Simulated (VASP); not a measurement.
Given:

```yaml
crystal:
  lattice:
    - [3.89196, 0.00000, 0.00000]
    - [0.00000, 5.50406, 0.00000]
    - [0.00000, 0.00000, 30.68890]
  atoms:
    - { symbol: Mg, position: [0.00000, 0.00000, 0.28810] }
    - { symbol: Mg, position: [0.50000, 0.50000, 0.33309] }
    - { symbol: Mg, position: [0.00000, 0.00000, 0.40929] }
    - { symbol: Mg, position: [0.50000, 0.50000, 0.46501] }
    - { symbol: Mg, position: [0.00000, 0.00000, 0.53499] }
    - { symbol: Mg, position: [0.50000, 0.50000, 0.59071] }
    - { symbol: Mg, position: [0.00000, 0.00000, 0.66691] }
    - { symbol: Mg, position: [0.50000, 0.50000, 0.71190] }
    - { symbol: Se, position: [0.50000, 0.00000, 0.34300] }
    - { symbol: Se, position: [0.00000, 0.50000, 0.27446] }
    - { symbol: Se, position: [0.50000, 0.00000, 0.46968] }
    - { symbol: Se, position: [0.00000, 0.50000, 0.40350] }
    - { symbol: Se, position: [0.50000, 0.00000, 0.59650] }
    - { symbol: Se, position: [0.00000, 0.50000, 0.53032] }
    - { symbol: Se, position: [0.50000, 0.00000, 0.72554] }
    - { symbol: Se, position: [0.00000, 0.50000, 0.65700] }
```

Calculation: PBE GGA, VASP's PBE PAW potentials (set 64) (plane waves; VASP). Settings: PREC = Normal, 400 eV cut-off, 5×4×1 Γ-centred mesh, Gaussian smearing of 0.050 eV, potentials Mg Se.

Estimate the energy per atom (σ→0), band gap (on the k-mesh) with the smallest direct gap where there is one.

```
Item                                         Result
-----------------------------------  --------------
band gap (on the k-mesh)                    1.17 eV
smallest direct gap (on the k-mesh)         1.17 eV
energy per atom (σ→0)                -3.628 eV/atom
```

Total energies compare only between runs with the same potentials, cut-off and functional.

The cell is a thin slab with vacuum, built from MgSe (rock salt): (110) face.
